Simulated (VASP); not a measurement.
# PdPt (Fm-3m) in VASP: single point with PBE

Aim: the single point of PdPt with PBE.

Program: VASP 6.6.1. These are calculated values, not measurements. Logs are shortened: lines on timing, memory, paths and dates and some standing lists are left out, and cuts for length are marked.

## (1) The cell of the first run

It takes space group Fm-3m (No. 225, cubic). Conventional cell: a = 5.240 Å, b = 5.240 Å, c = 5.240 Å, α = 90.00°, β = 90.00°, γ = 90.00°. Pd (site symmetry m-3m) has 6 Pt at 2.62 Å within 3.5 Å. Within 3.5 Å of Pt (site symmetry m-3m) lie 6 Pd at 2.62 Å.

The cell was generated, and may not be a known phase.

## (2) Single point, PBE, collinear spin

INCAR reads:

```
SYSTEM = PdPt
PREC = Accurate ; ENCUT = 500
EDIFF = 1E-6 ; ISMEAR = 0
SIGMA = 0.1 ; LREAL = .FALSE.
LASPH = .TRUE. ; NELM = 200
ALGO = Normal ; ISIF = 2
LWAVE = .FALSE. ; LCHARG = .TRUE.
ISPIN = 2 ; MAGMOM = 1 0
LORBIT = 11 ; LMAXMIX = 4
GGA = PE ; LELF = .TRUE.
LVHAR = .TRUE. ; NBANDS = 21
GGA_COMPAT = .FALSE.
```

KPOINTS reads:

```
regular mesh
0
G
  6 6 6
  0 0 0
```

POSCAR reads:

```
PdPt
1.0
    0.0000000000      2.6202381551      2.6202381551
    2.6202381551      0.0000000000      2.6202381551
    2.6202381551      2.6202381551      0.0000000000
Pd Pt
1 1
Direct
    0.5000000000      0.5000000000      0.5000000000
    0.0000000000      0.0000000000      0.0000000000
```

Potentials or basis: VASP PAW PBE potentials, release 64 (Pd, Pt).

Run with:

```
$ cat potpaw_PBE.64/Pd/POTCAR potpaw_PBE.64/Pt/POTCAR > POTCAR
$ mpirun -np 1 vasp_std > vasp.out
```

OUTCAR:

```text
SYSTEM = PdPt
   PREC = Accurate
   ENCUT = 500
   EDIFF = 1E-6
   ISMEAR = 0
   LREAL = .FALSE.
   LASPH = .TRUE.
   NELM = 200
   ISIF = 2
   ISPIN = 2
   LORBIT = 11
   GGA = PE

 ion  position               nearest neighbor table
   1  0.500  0.500  0.500-   2 2.62   2 2.62   2 2.62   2 2.62   2 2.62   2 2.62
   2  0.000  0.000  0.000-   1 2.62   1 2.62   1 2.62   1 2.62   1 2.62   1 2.62

  LATTYP: Found a face centered cubic cell.
 ALAT       =     5.2404763102

  Lattice vectors:

 A1 = (   0.0000000000,   2.6202381551,   2.6202381551)
 A2 = (   2.6202381551,   0.0000000000,   2.6202381551)
 A3 = (   2.6202381551,   2.6202381551,   0.0000000000)

Analysis of symmetry for initial positions (statically):
=====================================================================
 Subroutine PRICEL returns:
 Original cell was already a primitive cell.

 Routine SETGRP: Setting up the symmetry group for a
 face centered cubic supercell.

 Subroutine GETGRP returns: Found 48 space group operations
 (whereof 48 operations were pure point group operations)
 out of a pool of 48 trial point group operations.

The static configuration has the point symmetry O_h .

Analysis of symmetry for dynamics (positions and initial velocities):
=====================================================================
 Subroutine PRICEL returns:
 Original cell was already a primitive cell.

 Routine SETGRP: Setting up the symmetry group for a
 face centered cubic supercell.

 Subroutine GETGRP returns: Found 48 space group operations
 (whereof 48 operations were pure point group operations)
 out of a pool of 48 trial point group operations.

The dynamic configuration has the point symmetry O_h .

Analysis of structural, dynamic, and magnetic symmetry:
=====================================================================
 Subroutine PRICEL returns:
 Original cell was already a primitive cell.

 Routine SETGRP: Setting up the symmetry group for a
 face centered cubic supercell.

 Subroutine GETGRP returns: Found 48 space group operations
 (whereof 48 operations were pure point group operations)
 out of a pool of 48 trial point group operations.

The overall configuration has the point symmetry O_h .

 Subroutine INISYM returns: Found 48 space group operations
 (whereof 48 operations are pure point group operations),
 and found     1 'primitive' translations

----------------------------------------------------------------------------------------

                                     Primitive cell

  volume of cell :      35.9793

  direct lattice vectors                    reciprocal lattice vectors
     0.000000000  2.620238155  2.620238155    -0.190822349  0.190822349  0.190822349
     2.620238155  0.000000000  2.620238155     0.190822349 -0.190822349  0.190822349
     2.620238155  2.620238155  0.000000000     0.190822349  0.190822349 -0.190822349

  length of vectors
     3.705576336  3.705576336  3.705576336     0.330514004  0.330514004  0.330514004

  position of ions in fractional coordinates (direct lattice)
     0.500000000  0.500000000  0.500000000
     0.000000000  0.000000000  0.000000000

  ion indices of the primitive-cell ions
   primitive index   ion index
                 1           1
                 2           2

----------------------------------------------------------------------------------------

 KPOINTS: regular mesh

Automatic generation of k-mesh.
 Grid dimensions read from file:
 generate k-points for:    6    6    6

 Generating k-lattice:

  Cartesian coordinates                     Fractional coordinates (reciprocal lattice)
    -0.031803725  0.031803725  0.031803725     0.166666667  0.000000000  0.000000000
     0.031803725 -0.031803725  0.031803725     0.000000000  0.166666667  0.000000000
     0.031803725  0.031803725 -0.031803725     0.000000000  0.000000000  0.166666667

  Length of vectors
     0.055085667  0.055085667  0.055085667

  Shift w.r.t. Gamma in fractional coordinates (k-lattice)
     0.000000000  0.000000000  0.000000000

 Subroutine IBZKPT returns following result:
 ===========================================

 Found     16 irreducible k-points:

 Following reciprocal coordinates:
            Coordinates               Weight
  0.000000  0.000000  0.000000      1.000000
  0.166667  0.000000  0.000000      8.000000
  0.333333  0.000000  0.000000      8.000000
  0.500000  0.000000  0.000000      4.000000
  0.166667  0.166667  0.000000      6.000000
  0.333333  0.166667  0.000000     24.000000
[... 8 lines left out ...]
 -0.333333  0.333333  0.166667     24.000000
 -0.333333  0.500000  0.166667     12.000000
   k-points           NKPTS =     16   k-points in BZ     NKDIM =     16   number of bands    NBANDS=     21
   number of dos      NEDOS =    301   number of ions     NIONS =      2
   total plane-waves  NPLWV =  21952
   dimension x,y,z NGX =    28 NGY =   28 NGZ =   28
   dimension x,y,z NGXF=    56 NGYF=   56 NGZF=   56
   ions per type =               1   1
   NGX,Y,Z   is equivalent  to a cutoff of  12.56, 12.56, 12.56 a.u.
   NGXF,Y,Z  is equivalent  to a cutoff of  25.12, 25.12, 25.12 a.u.
 SYSTEM =  PdPt
   PREC   = accura    normal or accurate (medium, high low for compatibility)
   ISTART =      0    job   : 0-new  1-cont  2-samecut
   ICHARG =      2    charge: 1-file 2-atom 10-const
   ISPIN  =      2    spin polarized calculation?
   LNONCOLLINEAR =      F non collinear calculations
   LSORBIT =      F    spin-orbit coupling
   LASPH  =      T    aspherical Exc in radial PAW
   ENCUT  =  500.0 eV  36.75 Ry    6.06 a.u.   6.76  6.76  6.76*2*pi/ulx,y,z
   NELM   =    200;   NELMIN=  2; NELMDL= -5     # of ELM steps
   EDIFF  = 0.1E-05   stopping-criterion for ELM
   LREAL  =      F    real-space projection
   EDIFFG = 0.1E-04   stopping-criterion for IOM
   NSW    =      0    number of steps for IOM
   IBRION =     -1    ionic relax: 0-MD 1-quasi-New 2-CG
   NFREE  =      0    steps in history (QN), initial steepest desc. (CG)
   ISIF   =      2    stress and relaxation
   ISYM   =      2    0-nonsym 1-usesym 2-fastsym
   POTIM  = 0.5000    time-step for ionic-motion
   TEBEG  =    0.0;   TEEND  =   0.0 temperature during run
   PSTRESS=    0.0 pullay stress
   NELECT =      20.0000    total number of electrons
   NUPDOWN=      -1.0000    fix difference up-down
   EMIN   =  10.00;   EMAX   =-10.00  energy-range for DOS
   EFERMI =   0.00;   METHOD = LEGACY
   ISMEAR =     0;   SIGMA  =   0.10  broadening in eV -4-tet -1-fermi 0-gaus
   EFERMI_NEDOS =   21; number of points for ismear=-14 and -15
   IALGO  =     38    algorithm
   IMIX   =      4    mixing-type and parameters
     AMIX     =   0.40;   BMIX     =  1.00
     AMIX_MAG =   1.60;   BMIX_MAG =  1.00
  volume/ion in A,a.u.               =      17.99       121.40
  Fermi-wavevector in a.u.,A,eV,Ry     =   1.346069  2.543702 24.652429  1.811902
  Thomas-Fermi vector in A             =   2.473931
   LORBIT       =     11    0 simple, 1 ext, 2 COOP (PROOUT), +10 PAW based schemes
   GGA     = PE    functional components
   LHFCALC =     F    Hartree Fock is set to
   AEXX    =    0.0000 exact exchange contribution
   IVDW    =     0    specifies the selected vdW correction
   LEPSILON=     F    determine dielectric tensor
   LRPA    =     F    only Hartree local field effects (RPA)
 spin polarized calculation
 Gauss-broadening in eV      SIGMA  =   0.10
  energy-cutoff  :      500.00
  volume of cell :       35.98
 maximum number of plane-waves:       941
   NGX = 13   NGY = 13   NGZ = 13

 number of electron      19.9999997 magnetization       0.0007443

 Free energy of the ion-electron system (eV)
  ---------------------------------------------------
  ext. energy  EPLUGINS =         0.00000000
  ---------------------------------------------------
  free energy    TOTEN  =       -10.27494780 eV

  energy without entropy =      -10.25587911  energy(sigma->0) =      -10.26541345

 E-fermi :   7.5942     XC(G=0): -12.0790

 val. band max:        7.5566707492   @ k =   0.3333   0.1667   0.0000
 cond. band min:       7.6273887688   @ k =   0.5000   0.3333   0.0000
 fundamental gap:      0.0707180196
 Fermi energy:         7.5942198163

 spin component 1

 k-point     1 :       0.0000    0.0000    0.0000
  band No.  band energies     occupation
      1       0.4716      1.00000
      2       2.6349      1.00000
      3       2.6349      1.00000
      4       3.3730      1.00000
      5       3.3730      1.00000
      6       3.3730      1.00000
[... 13 lines left out ...]
     20      26.0160      0.00000
     21      26.0163      0.00000
[... 337 lines left out ...]
 k-point    16 :      -0.3333    0.5000    0.1667
  band No.  band energies     occupation
      1       3.0037      1.00000
      2       3.1200      1.00000
      3       3.5550      1.00000
      4       4.1463      1.00000
      5       4.4733      1.00000
      6       5.8691      1.00000
[... 13 lines left out ...]
     20      28.7048      0.00000
     21      31.0241      0.00000
 Fermi energy:         7.5942198163

 spin component 2

 k-point     1 :       0.0000    0.0000    0.0000
  band No.  band energies     occupation
      1       0.4717      1.00000
      2       2.6351      1.00000
      3       2.6351      1.00000
      4       3.3732      1.00000
      5       3.3732      1.00000
      6       3.3733      1.00000
[... 13 lines left out ...]
     20      26.0161      0.00000
     21      26.0162      0.00000
[... 337 lines left out ...]
 k-point    16 :      -0.3333    0.5000    0.1667
  band No.  band energies     occupation
      1       3.0040      1.00000
      2       3.1202      1.00000
      3       3.5551      1.00000
      4       4.1464      1.00000
      5       4.4736      1.00000
      6       5.8695      1.00000
[... 13 lines left out ...]
     20      28.7049      0.00000
     21      31.0242      0.00000

------------------------ aborting loop because EDIFF is reached ----------------------------------------

  FORCE on cell =-STRESS in cart. coord.  units (eV):
  Direction    XX          YY          ZZ          XY          YZ          ZX
  --------------------------------------------------------------------------------------
  -------------------------------------------------------------------------------------
  Total       -0.0680628     -0.0680628     -0.0680628      0.0000000      0.0000000      0.0000000
  in kB       -3.0308769     -3.0308769     -3.0308769      0.0000000      0.0000000      0.0000000
  external PRESSURE =      -3.0308769 kB  Pullay stress =       0.0000000 kB

 VOLUME and BASIS-vectors are now :
 -----------------------------------------------------------------------------
  energy-cutoff  :      500.00
  volume of cell :       35.98
      direct lattice vectors                 reciprocal lattice vectors
     0.000000000  2.620238155  2.620238155    -0.190822349  0.190822349  0.190822349
     2.620238155  0.000000000  2.620238155     0.190822349 -0.190822349  0.190822349
     2.620238155  2.620238155  0.000000000     0.190822349  0.190822349 -0.190822349

 POSITION                                       TOTAL-FORCE (eV/Angst)
 -----------------------------------------------------------------------------------
      2.62024      2.62024      2.62024         0.000000      0.000000      0.000000
      0.00000      0.00000      0.00000        -0.000000     -0.000000     -0.000000
 -----------------------------------------------------------------------------------
    total drift:                                0.000000      0.000000      0.000000

  FREE ENERGIE OF THE ION-ELECTRON SYSTEM (eV)
  ---------------------------------------------------
  free  energy   TOTEN  =       -10.2749477964 eV

  energy  without entropy=      -10.2558791069  energy(sigma->0) =      -10.26541345

 total charge

# of ion       s       p       d       tot
------------------------------------------
    1        0.503   0.420   8.474   9.397
    2        0.700   0.346   8.099   9.145
--------------------------------------------------
tot          1.203   0.766  16.573  18.542

 magnetization (x)

# of ion       s       p       d       tot
------------------------------------------
    1        0.000   0.000   0.000   0.000
    2        0.000   0.000   0.000   0.000
--------------------------------------------------
tot          0.000   0.000   0.000   0.000
```

It took 51 s on 1 thread of Intel Xeon 8481C, shared host; peak memory 0.18 GiB.

Results:

| Property | Result |
| --- | --- |
| Free energy | -10.2749 eV |
| Pressure | -0.3 GPa |
| Band gap on the k mesh | zero (filled and empty bands overlap) |
| Net moment | 0.00 μB per cell |
| Valence electrons inside the program's atomic spheres | Pd 9.40; Pt 9.14 |

Caveat: spin-orbit coupling is left out, which moves the levels of the heavy elements.

The gap in the log of VASP goes by the Fermi energy; the results here count the filled bands.